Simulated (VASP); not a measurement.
# From one sheet to two: 1T-ZrSe2 monolayer, part 3 of 5

Aim: relax 1T-ZrSe2 monolayer, place its levels against the vacuum, then find how two sheets stack and bind.

VASP 6.6.1, plane waves and PAW; the level of theory is named at each step.

So far. Step 6 (The slab in a field, field 0.1): Energy at zero smearing: -20.40072 eV.

## 7. With spin-orbit coupling

This step: PBE with D3(BJ), spin-orbit coupling; plane waves and PAW (Zr_sv, Se) (VASP 6.6.1).

For heavy elements spin-orbit coupling shifts the highest filled levels.

Contents of INCAR:

```
SYSTEM = ZrSe2
PREC = Normal
ENCUT = 350
EDIFF = 1E-06
NELM = 120
ISMEAR = 0
SIGMA = 0.03
LREAL = .FALSE.
ALGO = Fast
GGA = PE
IVDW = 12
LNONCOLLINEAR = .TRUE.
MAGMOM = 0 0 0 0 0 0 0 0 0
NBANDS = 36
GGA_COMPAT = .FALSE.
LASPH = .TRUE.
LSORBIT = .TRUE.
LMAXMIX = 4
LWAVE = .FALSE.
LCHARG = .FALSE.
KPAR = 4
IDIPOL = 3
LDIPOL = .TRUE.
DIPOL = 0.5 0.5 0.5
```

Contents of POSCAR:

```
ZrSe2
1.0
    3.7511859214      0.0000000000      0.0000000000
   -1.8755929607      3.2486223022      0.0000000000
    0.0000000000      0.0000000000     22.0000000000
Zr Se
1 2
Direct
    0.0000000000      0.0000000000      0.5000000000
    0.3333333333      0.6666666667      0.4274063467
    0.6666666667      0.3333333333      0.5725936533
```

Contents of KPOINTS:

```
Automatic mesh
0
Gamma
9 9 1
0 0 0
```

Contents of KPOINTS_OPT:

```
Line mode
14
Line-mode
Reciprocal
  0.00000000   0.00000000   0.00000000 GAMMA
  0.50000000   0.00000000   0.00000000 M

  0.50000000   0.00000000   0.00000000 M
  0.33333333   0.33333333   0.00000000 K

  0.33333333   0.33333333   0.00000000 K
  0.00000000   0.00000000   0.00000000 GAMMA
```

PAW data sets: Zr_sv and Se (PBE family, release 64).

Run with:

```
mpirun -np 4 vasp_ncl
```

What it wrote:

```text
[... set-up lines as in an earlier step ...]
 entering main loop
       N       E                     dE             d eps       ncg     rms          rms(c)
DAV:   1     0.164653081499E+03    0.16465E+03   -0.83787E+03  1064   0.752E+02
DAV:   2    -0.472147638604E+00   -0.16513E+03   -0.15955E+03  1228   0.214E+02
DAV:   3    -0.201740807234E+02   -0.19702E+02   -0.19533E+02  1332   0.659E+01
DAV:   4    -0.212789205095E+02   -0.11048E+01   -0.10997E+01  1344   0.144E+01
DAV:   5    -0.213072519103E+02   -0.28331E-01   -0.28320E-01  1276   0.190E+00    0.137E+01
RMM:   6    -0.197210989219E+02    0.15862E+01   -0.31520E+00  1010   0.924E+00    0.563E+00
RMM:   7    -0.196864272170E+02    0.34672E-01   -0.93486E-01  1189   0.437E+00    0.191E+00
RMM:   8    -0.196819830129E+02    0.44442E-02   -0.20437E-01  1325   0.230E+00    0.793E-01
RMM:   9    -0.196853127782E+02   -0.33298E-02   -0.73299E-02  1471   0.108E+00    0.378E-01
RMM:  10    -0.196867634360E+02   -0.14507E-02   -0.28829E-02  1460   0.707E-01    0.246E-01
RMM:  11    -0.196874656694E+02   -0.70223E-03   -0.11765E-02  1370   0.594E-01    0.200E-01
RMM:  12    -0.196869270650E+02    0.53860E-03   -0.73742E-03  1372   0.416E-01    0.879E-02
RMM:  13    -0.196871537467E+02   -0.22668E-03   -0.27520E-03  1508   0.267E-01    0.379E-02
RMM:  14    -0.196874902973E+02   -0.33655E-03   -0.14441E-03  1565   0.158E-01    0.176E-02
RMM:  15    -0.196877460048E+02   -0.25571E-03   -0.55342E-04  1590   0.899E-02    0.873E-03
RMM:  16    -0.196878531937E+02   -0.10719E-03   -0.25219E-04  1569   0.588E-02    0.101E-02
WARNING in EDDRMM: call to ZHEGV failed, returncode =   6  3     15
RMM:  17    -0.196879662931E+02   -0.11310E-03   -0.99378E-05  1589   0.431E-02    0.522E-03
RMM:  18    -0.196880325050E+02   -0.66212E-04   -0.55528E-05  1498   0.288E-02    0.439E-03
RMM:  19    -0.196880604347E+02   -0.27930E-04   -0.23905E-05  1441   0.205E-02    0.299E-03
RMM:  20    -0.196880800097E+02   -0.19575E-04   -0.11424E-05  1356   0.147E-02    0.511E-03
RMM:  21    -0.196880899869E+02   -0.99773E-05   -0.59649E-06  1311   0.126E-02    0.416E-04
RMM:  22    -0.196880911000E+02   -0.11131E-05   -0.25532E-06  1057   0.811E-03    0.520E-04
RMM:  23    -0.196880917962E+02   -0.69619E-06   -0.14715E-06   967   0.661E-03
   1 F= -.20508512E+02 E0= -.20508512E+02  d E =-.545176E-09  mag=     0.0000    -0.0000     0.0000
 Start KPOINTS_OPT (optional k-point list driver)
k-point batch [1-12\42]
       N       E                     dE             ncg
DAV:   1    -0.274838138584E+04   -0.52835E+04     1112
DAV:   2    -0.460021042750E+04   -0.18518E+04     1172
DAV:   3    -0.483202308148E+04   -0.23181E+03     1332
DAV:   4    -0.484745435552E+04   -0.15431E+02     1392
DAV:   5    -0.484788875886E+04   -0.43440E+00     1288
DAV:   6    -0.484789413667E+04   -0.53778E-02     1216
DAV:   7    -0.484789429954E+04   -0.16287E-03     1348
DAV:   8    -0.484789430486E+04   -0.53206E-05     1132
DAV:   9    -0.484789430499E+04   -0.13095E-06      828
[...]
k-point batch [37-42\42]
       N       E                     dE             ncg
DAV:   1     0.168193088659E+04   -0.15141E+04      520
DAV:   2     0.600487027813E+03   -0.10814E+04      540
DAV:   3     0.459036368621E+03   -0.14145E+03      632
DAV:   4     0.446761009252E+03   -0.12275E+02      712
DAV:   5     0.446338584784E+03   -0.42242E+00      636
DAV:   6     0.446332082322E+03   -0.65025E-02      636
DAV:   7     0.446331911659E+03   -0.17066E-03      676
DAV:   8     0.446331906141E+03   -0.55181E-05      632
DAV:   9     0.446331905998E+03   -0.14303E-06      428
```

Run time: 2.6 min. Hardware: 4 MPI ranks of Intel Xeon Platinum 8259CL at 2.50GHz (Skylake/Cascade Lake), shared host; peak memory 1.7 GiB.

OUTCAR, selected parts (step 7):

```text
   k-points           NKPTS =     12   k-points in BZ     NKDIM =     12   number of bands    NBANDS=     36

   NELECT =      24.0000    total number of electrons

 dipolmoment           0.000000      0.000000     -0.000000 electrons x Angstroem

 E-fermi :  -2.4259

 k-point     1 :       0.0000    0.0000    0.0000
  band No.  band energies     occupation
    ...
     20      -3.9962      1.00000
     21      -2.8223      1.00000
     22      -2.8223      1.00000
     23      -2.5364      1.00000
     24      -2.5364      1.00000
     25      -1.6070      0.00000
     26      -1.6070      0.00000
     27      -1.5987      0.00000
     28      -1.5987      0.00000
     29      -1.0851      0.00000
    ...

 Edisp (eV)   -0.82042

  Total      -0.00479    -0.00479    -0.10925     0.00000    -0.00000     0.00000
  in kB      -0.02861    -0.02861    -0.65292     0.00000    -0.00000     0.00000
  external pressure =       -0.24 kB  Pullay stress =        0.00 kB

 POSITION                                       TOTAL-FORCE (eV/Angst)
 -----------------------------------------------------------------------------------
      0.00000      0.00000     11.00000         0.000000      0.000000      0.000000
     -0.00000      2.16575      9.40294         0.000000     -0.000000     -0.007294
      1.87559      1.08287     12.59706        -0.000000      0.000000      0.007294
 -----------------------------------------------------------------------------------
    total drift:                                0.000000      0.000000      0.000000

  FREE ENERGIE OF THE ION-ELECTRON SYSTEM (eV)
  ---------------------------------------------------
  free  energy   TOTEN  =       -20.5085119663 eV

  energy  without entropy=      -20.5085119657  energy(sigma->0) =      -20.50851197

 vacuum level on the upper side and lower side of the slab         2.682         2.682

 Spin-Orbit-Coupling matrix elements
 Ion:    1  E_soc:     -0.1406603
 Ion:    2  E_soc:     -0.0393787
 Ion:    3  E_soc:     -0.0393787

[... 7 parts as in an earlier step ...]

[... 8 further parts left out ...]
```

Numbers from this step:

```yaml
electronic_cycles: 23
free_energy_toten: -20.51 eV
fermi_energy: -2.426 eV
least_gap_on_mesh_and_path: 0.2041 eV
least_direct_gap_on_mesh_and_path: 0.9294 eV
dipole_moment: 0, 0, 0 e·Å
```

On-site spin-orbit energy by atom:

```tsv
atom	on-site spin-orbit energy (eV)
Zr1	-0.141
Se2	-0.039
Se3	-0.039
```

The electronic bands at the labelled points (eV, zero at the valence-band top; v1 is the highest filled band, c1 the lowest empty one):

```tsv
point	v4	v3	v2	v1	c1	c2	c3	c4
Γ	-0.29	-0.29	0.00	0.00	0.93	0.93	0.94	0.94
0.46 of the way	-1.16	-1.16	-0.93	-0.93	0.67	0.67	1.99	1.99
M	-1.78	-1.78	-1.18	-1.18	0.20	0.20	2.49	2.49
0.54 of the way	-2.39	-2.39	-1.82	-1.82	1.10	1.10	2.43	2.43
K	-2.37	-2.37	-2.20	-2.20	1.74	1.74	2.19	2.19
0.46 of the way	-2.09	-2.09	-1.13	-1.13	1.23	1.23	1.62	1.62
Γ	-0.29	-0.29	0.00	0.00	0.93	0.93	0.94	0.94
```

The path shows an indirect gap of 0.20 eV (valence top at Γ, conduction bottom at M). The least direct gap is 0.93 eV.

## 8. A rigid stacking

This step: PBE with D3(BJ); plane waves and PAW (Zr_sv, Se) (VASP 6.6.1).

System of this step: bilayer of 1T-ZrSe2 monolayer. The cell holds 6 atoms: 2 Zr and 4 Se. Its edges and angles: a = 3.751 Å, b = 3.751 Å, c = 26.488 Å, α = 90.0°, β = 90.0°, γ = 120.0°. upper sheet same orientation, shifted by (0.00, 0.00). Vacuum lies along c.

Two rigid sheets are set at a typed distance in several high-symmetry stackings, to find where to start. The upper sheet is shifted or turned in the plane and never flipped over.

Contents of INCAR:

```
SYSTEM = ZrSe2
PREC = Normal
ENCUT = 350
EDIFF = 1E-05
NELM = 120
ISMEAR = 0
SIGMA = 0.03
LREAL = .FALSE.
ALGO = Fast
GGA = PE
IVDW = 12
NBANDS = 30
LASPH = .TRUE.
LORBIT = 11
LWAVE = .FALSE.
LCHARG = .FALSE.
KPAR = 4
IDIPOL = 3
LDIPOL = .TRUE.
DIPOL = 0.5 0.5 0.5
```

Contents of POSCAR:

```
ZrSe2
1.0
    3.7511859214      0.0000000000      0.0000000000
   -1.8755929607      3.2486223022      0.0000000000
    0.0000000000      0.0000000000     26.4882414904
Zr Se
2 4
Direct
    0.0000000000      0.0000000000      0.3811902900
    0.0000000000      0.0000000000      0.6188097100
    0.3333333300      0.6666666700      0.3208971000
    0.6666666700      0.3333333300      0.4414834700
    0.3333333300      0.6666666700      0.5585165300
    0.6666666700      0.3333333300      0.6791029000
```

KPOINTS is that of step 7.

Run with:

```
mpirun -np 4 vasp_std
```

What it wrote:

```text
[banner, memory and clock lines left out]
running    4 mpi-ranks, on    1 nodes
 distrk:  each k-point on    1 cores,    4 groups
 distr:  one band on    1 cores,    1 groups

 POSCAR found type information on POSCAR ZrSe
 POSCAR found :  2 types and       6 ions
 LDA part: xc-table for (Slater+PW92), standard interpolation
 POSCAR, INCAR and KPOINTS ok, starting setup
 FFT: planning ... GRIDC
 FFT: planning ... GRID_SOFT
 FFT: planning ... GRID
 WAVECAR not read
 entering main loop
       N       E                     dE             d eps       ncg     rms          rms(c)
DAV:   1     0.338602023237E+03    0.33860E+03   -0.18092E+04   872   0.975E+02
DAV:   2    -0.504516680883E+01   -0.34365E+03   -0.33580E+03   980   0.274E+02
DAV:   3    -0.399973224319E+02   -0.34952E+02   -0.34596E+02  1074   0.755E+01
DAV:   4    -0.422844818381E+02   -0.22872E+01   -0.22807E+01  1164   0.171E+01
DAV:   5    -0.423387697668E+02   -0.54288E-01   -0.54278E-01  1018   0.213E+00    0.186E+01
RMM:   6    -0.391142439756E+02    0.32245E+01   -0.10476E+01   870   0.123E+01    0.785E+00
RMM:   7    -0.392074482100E+02   -0.93204E-01   -0.41056E+00  1041   0.675E+00    0.258E+00
RMM:   8    -0.391976029704E+02    0.98452E-02   -0.10910E+00   939   0.453E+00    0.163E+00
RMM:   9    -0.391449725056E+02    0.52630E-01   -0.47413E-01  1061   0.298E+00    0.780E-01
RMM:  10    -0.391466027867E+02   -0.16303E-02   -0.10451E-01  1153   0.132E+00    0.391E-01
RMM:  11    -0.391483303605E+02   -0.17276E-02   -0.39101E-02  1222   0.675E-01    0.322E-01
RMM:  12    -0.391496597175E+02   -0.13294E-02   -0.24303E-02  1112   0.711E-01    0.306E-01
RMM:  13    -0.391490212906E+02    0.63843E-03   -0.95609E-03  1090   0.431E-01    0.662E-02
RMM:  14    -0.391495295570E+02   -0.50827E-03   -0.51177E-03  1225   0.207E-01    0.758E-02
RMM:  15    -0.391497008080E+02   -0.17125E-03   -0.15682E-03  1129   0.126E-01    0.810E-02
RMM:  16    -0.391506531631E+02   -0.95236E-03   -0.45137E-03  1227   0.301E-01    0.229E-01
RMM:  17    -0.391505624088E+02    0.90754E-04   -0.37629E-04  1135   0.112E-01    0.225E-01
RMM:  18    -0.391502073676E+02    0.35504E-03   -0.57181E-04  1097   0.905E-02    0.145E-01
RMM:  19    -0.391501499418E+02    0.57426E-04   -0.33366E-04  1076   0.616E-02    0.101E-01
RMM:  20    -0.391501295988E+02    0.20343E-04   -0.19385E-04  1057   0.536E-02    0.689E-02
RMM:  21    -0.391501596498E+02   -0.30051E-04   -0.47653E-04  1203   0.849E-02    0.241E-02
RMM:  22    -0.391502093061E+02   -0.49656E-04   -0.11711E-04   962   0.454E-02    0.440E-02
RMM:  23    -0.391502185083E+02   -0.92023E-05   -0.39325E-05   734   0.219E-02
   1 F= -.41111637E+02 E0= -.41111637E+02  d E =-.686578E-14
```

Run time: 36 s. Hardware: 4 MPI ranks; peak memory 0.92 GiB; 2.1 min of CPU time.

OUTCAR, selected parts (step 8):

```text
   k-points           NKPTS =     12   k-points in BZ     NKDIM =     12   number of bands    NBANDS=     30

   ENCUT  =  350.0 eV  25.72 Ry    5.07 a.u.   5.72  5.72 40.41*2*pi/ulx,y,z

   NELECT =      48.0000    total number of electrons

 E-fermi :  -0.6705

 k-point     1 :       0.0000    0.0000    0.0000
  band No.  band energies     occupation
    ...
     20      -1.5494      2.00000
     21      -0.9027      2.00000
     22      -0.9027      2.00000
     23      -0.8215      2.00000
     24      -0.8215      2.00000
     25       0.2397      0.00000
     26       0.2397      0.00000
     27       0.2518      0.00000
     28       0.2518      0.00000
     29       0.6734      0.00000
    ...

 Edisp (eV)   -1.96142

  Total      -0.34236    -0.34236    -0.67324     0.00000     0.00000     0.00000
  in kB      -1.69932    -1.69932    -3.34164     0.00000     0.00000     0.00000
  external pressure =       -2.25 kB  Pullay stress =        0.00 kB

 POSITION                                       TOTAL-FORCE (eV/Angst)
 -----------------------------------------------------------------------------------
      0.00000      0.00000     10.09706         0.000000      0.000000      0.049569
      0.00000      0.00000     16.39118         0.000000     -0.000000     -0.049569
     -0.00000      2.16575      8.50000         0.000000     -0.000000      0.000674
      1.87559      1.08287     11.69412        -0.000000      0.000000      0.054101
     -0.00000      2.16575     14.79412         0.000000      0.000000     -0.054101
      1.87559      1.08287     17.98824        -0.000000      0.000000     -0.000674
 -----------------------------------------------------------------------------------
    total drift:                               -0.000000      0.000000      0.000000

  FREE ENERGIE OF THE ION-ELECTRON SYSTEM (eV)
  ---------------------------------------------------
  free  energy   TOTEN  =       -41.1116371870 eV

  energy  without entropy=      -41.1116371870  energy(sigma->0) =      -41.11163719

 vacuum level on the upper side and lower side of the slab         4.354         4.354

[... 3 parts as in an earlier step ...]

[... 13 further parts left out ...]
```

Numbers from this step:

- electrons: 48
- free energy (TOTEN): -41.11 eV
- Fermi energy: -0.6705 eV
- gap on the k-mesh: 0.3064 eV
- least direct gap on the k-mesh: 1.061 eV

Force by atom:

```tsv
atom	x (eV/Å)	y (eV/Å)	z (eV/Å)	size
Zr1	0.0000	0.0000	0.0496	0.0496
Zr2	0.0000	0.0000	-0.0496	0.0496
Se3	0.0000	0.0000	0.0007	0.0007
Se4	0.0000	0.0000	0.0541	0.0541
Se5	0.0000	0.0000	-0.0541	0.0541
Se6	0.0000	0.0000	-0.0007	0.0007
```

Energy at zero smearing: -41.11164 eV.

## 9. A rigid stacking

INCAR is that of step 8.

Contents of POSCAR:

```
ZrSe2
1.0
    3.7511859214      0.0000000000      0.0000000000
   -1.8755929607      3.2486223022      0.0000000000
    0.0000000000      0.0000000000     26.4882414904
Zr Se
2 4
Direct
    0.0000000000      0.0000000000      0.3811902900
    0.3333333300      0.6666666700      0.6188097100
    0.3333333300      0.6666666700      0.3208971000
    0.6666666700      0.3333333300      0.4414834700
    0.6666666700      0.3333333300      0.5585165300
    0.0000000000      1.0000000000      0.6791029000
```

KPOINTS is that of step 8.

Run with:

```
mpirun -np 4 vasp_std
```

What it wrote:

```text
[... set-up lines as in an earlier step ...]
 entering main loop
       N       E                     dE             d eps       ncg     rms          rms(c)
DAV:   1     0.337048577354E+03    0.33705E+03   -0.18119E+04   880   0.976E+02
DAV:   2    -0.384347708809E+01   -0.34089E+03   -0.33236E+03   960   0.271E+02
DAV:   3    -0.394527172332E+02   -0.35609E+02   -0.35276E+02  1066   0.760E+01
DAV:   4    -0.421114664233E+02   -0.26587E+01   -0.26521E+01  1202   0.172E+01
[...]
RMM:  20    -0.390160600716E+02   -0.17184E-04   -0.36545E-05   697   0.291E-02    0.116E-01
RMM:  21    -0.390160240654E+02    0.36006E-04   -0.71657E-05   976   0.324E-02    0.909E-02
RMM:  22    -0.390160177295E+02    0.63359E-05   -0.20702E-05   649   0.206E-02
   1 F= -.40971382E+02 E0= -.40971382E+02  d E =-.156784E-09
```

It took 34 s on 4 MPI ranks; peak memory 0.92 GiB; 1.9 min of CPU time.

From OUTCAR (step 9):

```text
 Edisp (eV)   -1.95536

  Total      -0.32695    -0.32695     0.58970     0.00000     0.00000     0.00000
  in kB      -1.62284    -1.62284     2.92697     0.00000     0.00000     0.00000
  external pressure =       -0.11 kB  Pullay stress =        0.00 kB

 POSITION                                       TOTAL-FORCE (eV/Angst)
 -----------------------------------------------------------------------------------
      0.00000      0.00000     10.09706        -0.000000      0.000000      0.055189
     -0.00000      2.16575     16.39118         0.000000     -0.000000     -0.055189
     -0.00000      2.16575      8.50000        -0.000000      0.000000     -0.022237
      1.87559      1.08287     11.69412         0.000000     -0.000000     -0.345331
      1.87559      1.08287     14.79412        -0.000000      0.000000      0.345331
      0.00000      0.00000     17.98824         0.000000     -0.000000      0.022237
 -----------------------------------------------------------------------------------
    total drift:                                0.000026     -0.000015     -0.000008

  FREE ENERGIE OF THE ION-ELECTRON SYSTEM (eV)
  ---------------------------------------------------
  free  energy   TOTEN  =       -40.9713822045 eV

  energy  without entropy=      -40.9713822044  energy(sigma->0) =      -40.97138220

[... 2 parts as in an earlier step ...]

[... 1 further part left out ...]
[key lines of the parts left out:]
E-fermi :  -0.6822
```

Energy at zero smearing: -40.97138 eV.

## 10. A rigid stacking

INCAR is that of step 9.

Contents of POSCAR:

```
ZrSe2
1.0
    3.7511859214      0.0000000000      0.0000000000
   -1.8755929607      3.2486223022      0.0000000000
    0.0000000000      0.0000000000     26.4882414904
Zr Se
2 4
Direct
    0.0000000000      0.0000000000      0.3811902900
    0.6666666700      0.3333333300      0.6188097100
    0.3333333300      0.6666666700      0.3208971000
    0.6666666700      0.3333333300      0.4414834700
    1.0000000000      0.0000000000      0.5585165300
    0.3333333300      0.6666666700      0.6791029000
```

KPOINTS is that of step 9.

Run with:

```
mpirun -np 4 vasp_std
```

What it wrote:

```text
[... set-up lines as in an earlier step ...]
 entering main loop
       N       E                     dE             d eps       ncg     rms          rms(c)
DAV:   1     0.322326209877E+03    0.32233E+03   -0.18277E+04   880   0.977E+02
DAV:   2    -0.600231250511E+01   -0.32833E+03   -0.31886E+03   970   0.268E+02
DAV:   3    -0.399112669912E+02   -0.33909E+02   -0.33371E+02  1066   0.730E+01
DAV:   4    -0.422575513502E+02   -0.23463E+01   -0.23390E+01  1170   0.170E+01
[...]
RMM:  22    -0.391186955393E+02   -0.55727E-04   -0.14521E-04  1024   0.519E-02    0.232E-02
RMM:  23    -0.391187353082E+02   -0.39769E-04   -0.87808E-05   906   0.378E-02    0.389E-02
RMM:  24    -0.391187405258E+02   -0.52175E-05   -0.11453E-05   596   0.200E-02
   1 F= -.41078993E+02 E0= -.41078993E+02  d E =-.204629E-09
```

Run time: 36 s. Hardware: 4 MPI ranks; peak memory 0.93 GiB.

Parts of OUTCAR (step 10):

```text
 Edisp (eV)   -1.96025

  Total      -0.26006    -0.26006    -0.39544     0.00000     0.00000    -0.00000
  in kB      -1.29082    -1.29082    -1.96279     0.00000     0.00000    -0.00000
  external pressure =       -1.51 kB  Pullay stress =        0.00 kB

 POSITION                                       TOTAL-FORCE (eV/Angst)
 -----------------------------------------------------------------------------------
      0.00000      0.00000     10.09706        -0.000000     -0.000000      0.026272
      1.87559      1.08287     16.39118         0.000000      0.000000     -0.026272
     -0.00000      2.16575      8.50000        -0.000000      0.000000      0.006323
      1.87559      1.08287     11.69412         0.000000     -0.000000     -0.012952
      0.00000      0.00000     14.79412        -0.000000     -0.000000      0.012952
     -0.00000      2.16575     17.98824         0.000000     -0.000000     -0.006323
 -----------------------------------------------------------------------------------
    total drift:                               -0.000026      0.000015      0.000008

  FREE ENERGIE OF THE ION-ELECTRON SYSTEM (eV)
  ---------------------------------------------------
  free  energy   TOTEN  =       -41.0789931296 eV

  energy  without entropy=      -41.0789931294  energy(sigma->0) =      -41.07899313

[... 2 parts as in an earlier step ...]

[... 1 further part left out ...]
[key lines of the parts left out:]
E-fermi :  -0.6943
```

Energy at zero smearing: -41.07899 eV.

[end of part 3 of 5]

[Lines on the potential files, build, host, timing and source positions are cut from VASP's logs without a mark.]

[Logs are printed without paths, hosts, clocks, repeated set-up lines and the standing remarks that a program may print on its own settings, such as how far it seeks lower states.]

[Hosts, paths, dates, database ids (printed as entryN), source tags and the programs' standing remarks are cut or masked in the printed files.]

[Runs that stopped without an error message from VASP are left out.]

[In band tables of VASP the shares of atoms and orbitals are scaled to a sum of 1 inside the atoms' spheres.]
